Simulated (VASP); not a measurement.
Given:

```
CELL_PARAMETERS angstrom
      4.28870     0.00000     0.00000
     -2.14435     3.71412     0.00000
      0.00000     0.00000    21.84685
ATOMIC_POSITIONS crystal
  Cd 0.65344 0.32338 0.33167
  Cd 0.34829 0.67528 0.66799
  Cd 0.98668 0.99557 0.99783
  I  0.36953 0.68896 0.07674
  I  0.66884 0.33423 0.92315
  I  0.30692 0.63610 0.41422
  I  0.67256 0.32345 0.58873
  I  0.00256 0.99822 0.25943
  I  0.99119 0.02482 0.74025
```

Computed with PBE0 hybrid, VASP's PBE PAW potentials (set 64) (plane waves; VASP). Run with 300 eV cut-off, 3×3×1 Γ-centred mesh, Gaussian smearing of 0.010 eV, potentials Cd I.

At this cut-off the stress carries a Pulay error, which pulls relaxed volumes low.

### Question
Give the stress tensor in GPa (positive for a compressed cell).

### Answer

```
 1.08   0.04   0.14
 0.04   1.12  -0.11
 0.14  -0.11   0.94
```
The pressure is its mean diagonal, 1.05 GPa.

The structure comes from a computed database's CdI2 entry; how it stands against other phases isn't given here. The cell was not relaxed at this level. The k-mesh is coarse (spacing up to 0.56 per Å, 2π included), so the numbers may not be converged in it.
